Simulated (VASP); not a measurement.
# CsB5 (F-43m) in VASP: further runs

The runs below take CsB5 through single point, relaxation of cell and atoms, with PBE.

Program: VASP 6.6.1. These are calculated values, not measurements. Logs are shortened: lines on timing, memory, paths and dates and some standing lists are left out, and cuts for length are marked.

## Step 1: The cell of the first run

Symmetry: F-43m, No. 216, cubic system. The conventional cell has a = 7.289 Å, b = 7.289 Å, c = 7.289 Å, α = 90.00°, β = 90.00°, γ = 90.00°. Cs (site symmetry -43m) has 16 B at 3.15 to 3.16 Å as nearest neighbours. Around B (site symmetry -43m) lie 12 B at 2.98 Å and 4 Cs at 3.16 Å. Around B (site symmetry 3m) lie 3 B at 1.73 Å.

The cell was built by a generator and needn't be a form met in nature.

## Step 2: Single point, PBE (species swapped into the HoCu5 type (F-43m, No. 216))

Input file INCAR:

```
ALGO = Fast ; EDIFF = 1E-6
ENCUT = 520 ; GGA = PE
ISIF = 2 ; ISMEAR = 0
LASPH = T ; LCHARG = F
LREAL = F ; LWAVE = F
NBANDS = 21 ; NELM = 80
PREC = Accurate ; SIGMA = 0.1
```

Input file KPOINTS:

```
k-points
0
Gamma
  10 10 10
```

Input file POSCAR:

```
CsB5
1.0
    0.0000000000      3.6446107461      3.6446107461
    3.6446107461      0.0000000000      3.6446107461
    3.6446107461      3.6446107461      0.0000000000
Cs B
1 5
Direct
    0.0000000000      0.0000000000      0.0000000000
    0.7500000000      0.7500000000      0.7500000000
    0.4161061950      0.4161061950      0.7516814150
    0.4161061950      0.7516814150      0.4161061950
    0.7516814150      0.4161061950      0.4161061950
    0.4161061950      0.4161061950      0.4161061950
```

Potentials or basis: VASP PAW PBE potentials, release 64 (Cs_sv, B).

On the command line:

```
$ cat potpaw_PBE.64/Cs_sv/POTCAR potpaw_PBE.64/B/POTCAR > POTCAR
$ mpirun -np 1 vasp_std > vasp.out
```

OUTCAR:

```text
EDIFF = 1E-6
   ENCUT = 520
   GGA = PE
   ISIF = 2
   ISMEAR = 0
   LASPH = T
   LREAL = F
   NELM = 80
   PREC = Accurate

 ion  position               nearest neighbor table
   1  0.000  0.000  0.000-
   2  0.750  0.750  0.750-
   3  0.416  0.416  0.752-   4 1.73   5 1.73   6 1.73
   4  0.416  0.752  0.416-   3 1.73   5 1.73   6 1.73
   5  0.752  0.416  0.416-   3 1.73   4 1.73   6 1.73
   6  0.416  0.416  0.416-   3 1.73   4 1.73   5 1.73

  LATTYP: Found a face centered cubic cell.
 ALAT       =     7.2892214922

  Lattice vectors:

 A1 = (   0.0000000000,   3.6446107461,   3.6446107461)
 A2 = (   3.6446107461,   0.0000000000,   3.6446107461)
 A3 = (   3.6446107461,   3.6446107461,   0.0000000000)

Analysis of symmetry for initial positions (statically):
=====================================================================
 Subroutine PRICEL returns:
 Original cell was already a primitive cell.

 Routine SETGRP: Setting up the symmetry group for a
 face centered cubic supercell.

 Subroutine GETGRP returns: Found 24 space group operations
 (whereof 24 operations were pure point group operations)
 out of a pool of 48 trial point group operations.

The static configuration has the point symmetry T_d .

Analysis of symmetry for dynamics (positions and initial velocities):
=====================================================================
 Subroutine PRICEL returns:
 Original cell was already a primitive cell.

 Routine SETGRP: Setting up the symmetry group for a
 face centered cubic supercell.

 Subroutine GETGRP returns: Found 24 space group operations
 (whereof 24 operations were pure point group operations)
 out of a pool of 48 trial point group operations.

The dynamic configuration has the point symmetry T_d .

 Subroutine INISYM returns: Found 24 space group operations
 (whereof 24 operations are pure point group operations),
 and found     1 'primitive' translations

----------------------------------------------------------------------------------------

                                     Primitive cell

  volume of cell :      96.8241

  direct lattice vectors                    reciprocal lattice vectors
     0.000000000  3.644610746  3.644610746    -0.137188862  0.137188862  0.137188862
     3.644610746  0.000000000  3.644610746     0.137188862 -0.137188862  0.137188862
     3.644610746  3.644610746  0.000000000     0.137188862  0.137188862 -0.137188862

  length of vectors
     5.154257947  5.154257947  5.154257947     0.237618079  0.237618079  0.237618079

  position of ions in fractional coordinates (direct lattice)
     0.000000000  0.000000000  0.000000000
     0.750000000  0.750000000  0.750000000
     0.416106195  0.416106195  0.751681415
     0.416106195  0.751681415  0.416106195
     0.751681415  0.416106195  0.416106195
     0.416106195  0.416106195  0.416106195

  ion indices of the primitive-cell ions
   primitive index   ion index
                 1           1
                 2           2
                 3           3
                 4           4
                 5           5
                 6           6

----------------------------------------------------------------------------------------

 KPOINTS: k-points

Automatic generation of k-mesh.
 Grid dimensions read from file:
 generate k-points for:   10   10   10

 Generating k-lattice:

  Cartesian coordinates                     Fractional coordinates (reciprocal lattice)
    -0.013718886  0.013718886  0.013718886     0.100000000  0.000000000  0.000000000
     0.013718886 -0.013718886  0.013718886     0.000000000  0.100000000  0.000000000
     0.013718886  0.013718886 -0.013718886     0.000000000  0.000000000  0.100000000

  Length of vectors
     0.023761808  0.023761808  0.023761808

  Shift w.r.t. Gamma in fractional coordinates (k-lattice)
     0.000000000  0.000000000  0.000000000

 Subroutine IBZKPT returns following result:
 ===========================================

 Found     47 irreducible k-points:

 Following reciprocal coordinates:
            Coordinates               Weight
  0.000000  0.000000  0.000000      1.000000
  0.100000  0.000000  0.000000      8.000000
  0.200000  0.000000  0.000000      8.000000
  0.300000  0.000000  0.000000      8.000000
  0.400000  0.000000  0.000000      8.000000
  0.500000  0.000000  0.000000      4.000000
[... 16 lines left out ...]
  0.300000  0.300000  0.000000      6.000000
  0.400000  0.300000  0.000000     24.000000
 [... further k-points ...]
   k-points           NKPTS =     47   k-points in BZ     NKDIM =     47   number of bands    NBANDS=     21
   number of dos      NEDOS =    301   number of ions     NIONS =      6
   total plane-waves  NPLWV =  64000
   dimension x,y,z NGX =    40 NGY =   40 NGZ =   40
   dimension x,y,z NGXF=    80 NGYF=   80 NGZF=   80
   ions per type =               1   5
   NGX,Y,Z   is equivalent  to a cutoff of  12.90, 12.90, 12.90 a.u.
   NGXF,Y,Z  is equivalent  to a cutoff of  25.80, 25.80, 25.80 a.u.
 SYSTEM =  unknown system
   PREC   = accura    normal or accurate (medium, high low for compatibility)
   ISTART =      0    job   : 0-new  1-cont  2-samecut
   ICHARG =      2    charge: 1-file 2-atom 10-const
   ISPIN  =      1    spin polarized calculation?
   LNONCOLLINEAR =      F non collinear calculations
   LSORBIT =      F    spin-orbit coupling
   LASPH  =      T    aspherical Exc in radial PAW
   ENCUT  =  520.0 eV  38.22 Ry    6.18 a.u.   9.58  9.58  9.58*2*pi/ulx,y,z
   NELM   =     80;   NELMIN=  2; NELMDL= -5     # of ELM steps
   EDIFF  = 0.1E-05   stopping-criterion for ELM
   LREAL  =      F    real-space projection
   EDIFFG = 0.1E-04   stopping-criterion for IOM
   NSW    =      0    number of steps for IOM
   IBRION =     -1    ionic relax: 0-MD 1-quasi-New 2-CG
   NFREE  =      0    steps in history (QN), initial steepest desc. (CG)
   ISIF   =      2    stress and relaxation
   ISYM   =      2    0-nonsym 1-usesym 2-fastsym
   POTIM  = 0.5000    time-step for ionic-motion
   TEBEG  =    0.0;   TEEND  =   0.0 temperature during run
   PSTRESS=    0.0 pullay stress
   NELECT =      24.0000    total number of electrons
   NUPDOWN=      -1.0000    fix difference up-down
   EMIN   =  10.00;   EMAX   =-10.00  energy-range for DOS
   EFERMI =   0.00;   METHOD = LEGACY
   ISMEAR =     0;   SIGMA  =   0.10  broadening in eV -4-tet -1-fermi 0-gaus
   EFERMI_NEDOS =   21; number of points for ismear=-14 and -15
   IALGO  =     68    algorithm
   IMIX   =      4    mixing-type and parameters
     AMIX     =   0.40;   BMIX     =  1.00
     AMIX_MAG =   1.60;   BMIX_MAG =  1.00
  volume/ion in A,a.u.               =      16.14       108.90
  Fermi-wavevector in a.u.,A,eV,Ry     =   1.028373  1.943344 14.388862  1.057551
  Thomas-Fermi vector in A             =   2.162366
   LORBIT       =      0    0 simple, 1 ext, 2 COOP (PROOUT), +10 PAW based schemes
   GGA     = PE    functional components
   LHFCALC =     F    Hartree Fock is set to
   AEXX    =    0.0000 exact exchange contribution
   IVDW    =     0    specifies the selected vdW correction
   LEPSILON=     F    determine dielectric tensor
   LRPA    =     F    only Hartree local field effects (RPA)
 non-spin polarized calculation
 RMM-DIIS sequential band-by-band and
 Gauss-broadening in eV      SIGMA  =   0.10
  energy-cutoff  :      520.00
  volume of cell :       96.82
 maximum number of plane-waves:      2661
 NGX is ok and might be reduce to    40
   NGX = 19   NGY = 19   NGZ = 19

 number of electron      24.0000000 magnetization

 Free energy of the ion-electron system (eV)
  ---------------------------------------------------
  ext. energy  EPLUGINS =         0.00000000
  ---------------------------------------------------
  free energy    TOTEN  =       -20.35934006 eV

  energy without entropy =      -20.33365858  energy(sigma->0) =      -20.34649932

 E-fermi :   2.3636     XC(G=0):  -9.6434

 val. band max:        2.3540788269   @ k =  -0.3000   0.3000   0.0000
 cond. band min:       2.3881950202   @ k =   0.4000   0.2000   0.0000
 fundamental gap:      0.0341161933
 Fermi energy:         2.3636091313

 k-point     1 :       0.0000    0.0000    0.0000
  band No.  band energies     occupation
      1     -18.2520      2.00000
      2     -10.7384      2.00000
      3      -5.4691      2.00000
      4      -5.4691      2.00000
      5      -5.4691      2.00000
      6      -3.2806      2.00000
[... 13 lines left out ...]
     20      10.9133      0.00000
     21      10.9133      0.00000

 k-point     2 :       0.1000    0.0000    0.0000
  band No.  band energies     occupation
      1     -18.2480      2.00000
      2     -10.7447      2.00000
      3      -5.5062      2.00000
      4      -5.4684      2.00000
      5      -5.4684      2.00000
      6      -3.4880      2.00000
[... 13 lines left out ...]
     20      10.3622      0.00000
     21      10.9296      0.00000

 k-point     3 :       0.2000    0.0000    0.0000
  band No.  band energies     occupation
      1     -18.2375      2.00000
      2     -10.7610      2.00000
      3      -5.6100      2.00000
      4      -5.4654      2.00000
      5      -5.4654      2.00000
      6      -3.8089      2.00000
[... 13 lines left out ...]
     20       9.5927      0.00000
     21      10.9732      0.00000
[... 457 lines left out ...]
 k-point    23 :       0.3000    0.3000    0.0000
  band No.  band energies     occupation
      1     -18.2161      2.00000
      2     -10.7325      2.00000
      3      -6.1207      2.00000
      4      -5.7843      2.00000
      5      -5.7843      2.00000
      6      -3.3240      2.00000
[... 13 lines left out ...]
     20       9.2740      0.00000
     21       9.2741      0.00000

 k-point    24 :       0.4000    0.3000    0.0000
  band No.  band energies     occupation
      1     -18.2079      2.00000
      2     -10.7199      2.00000
      3      -6.3680      2.00000
      4      -5.8421      2.00000
      5      -5.8203      2.00000
      6      -3.1042      2.00000
[... 13 lines left out ...]
     20       8.9419      0.00000
     21       9.2575      0.00000

 [... further k-points ...]

------------------------ aborting loop because EDIFF is reached ----------------------------------------

  FORCE on cell =-STRESS in cart. coord.  units (eV):
  Direction    XX          YY          ZZ          XY          YZ          ZX
  --------------------------------------------------------------------------------------
  -------------------------------------------------------------------------------------
  Total        0.0963118      0.0963118      0.0963118      0.0000000     -0.0000000      0.0000000
  in kB        1.5936999      1.5936999      1.5936999      0.0000000     -0.0000000      0.0000000
  external PRESSURE =       1.5936999 kB  Pullay stress =       0.0000000 kB

 VOLUME and BASIS-vectors are now :
 -----------------------------------------------------------------------------
  energy-cutoff  :      520.00
  volume of cell :       96.82
      direct lattice vectors                 reciprocal lattice vectors
     0.000000000  3.644610746  3.644610746    -0.137188862  0.137188862  0.137188862
     3.644610746  0.000000000  3.644610746     0.137188862 -0.137188862  0.137188862
     3.644610746  3.644610746  0.000000000     0.137188862  0.137188862 -0.137188862

 POSITION                                       TOTAL-FORCE (eV/Angst)
 -----------------------------------------------------------------------------------
      0.00000      0.00000      0.00000         0.000000      0.000000      0.000000
      5.46692      5.46692      5.46692         0.000000      0.000000      0.000000
      4.25613      4.25613      3.03309         0.006060      0.006060     -0.006060
      4.25613      3.03309      4.25613         0.006060     -0.006060      0.006060
      3.03309      4.25613      4.25613        -0.006060      0.006060      0.006060
      3.03309      3.03309      3.03309        -0.006060     -0.006060     -0.006060
 -----------------------------------------------------------------------------------
    total drift:                               -0.000000     -0.000000     -0.000000

  FREE ENERGIE OF THE ION-ELECTRON SYSTEM (eV)
  ---------------------------------------------------
  free  energy   TOTEN  =       -20.3593400581 eV

  energy  without entropy=      -20.3336585787  energy(sigma->0) =      -20.34649932
```

Wall time 1.9 min (1 thread of Intel Xeon Platinum 8375C at 2.90GHz (Ice Lake), shared host); peak memory 0.28 GiB.

Results:

| Property | Result |
| --- | --- |
| Free energy | -20.3593 eV |
| Pressure | 0.2 GPa |
| Largest force | 0.010 eV/Å |
| Band gap on the k mesh | none (metal or under the smearing width) |

Forces in eV/Å, atoms in the order of the input:
```
Cs   0.000  0.000  0.000
B    0.000  0.000  0.000
B    0.006  0.006 -0.006
B    0.006 -0.006  0.006
B   -0.006  0.006  0.006
B   -0.006 -0.006 -0.006
```

Levels at points of the mesh, in eV from the Fermi level:
```tsv
k point	band 10	band 11	band 12	band 13	band 14	band 15
(0.00, 0.00, 0.00)	-1.98	-1.41	-1.41	-1.41	-0.62	-0.62
(0.50, 0.00, 0.00)	-1.20	0.05	0.06	0.06	1.20	1.20
(0.50, 0.50, 0.00)	-2.41	-0.83	-0.07	0.14	1.26	1.26
```

Spin-orbit coupling is left out, which matters for the levels of Cs.

[end of part 1 of 3]
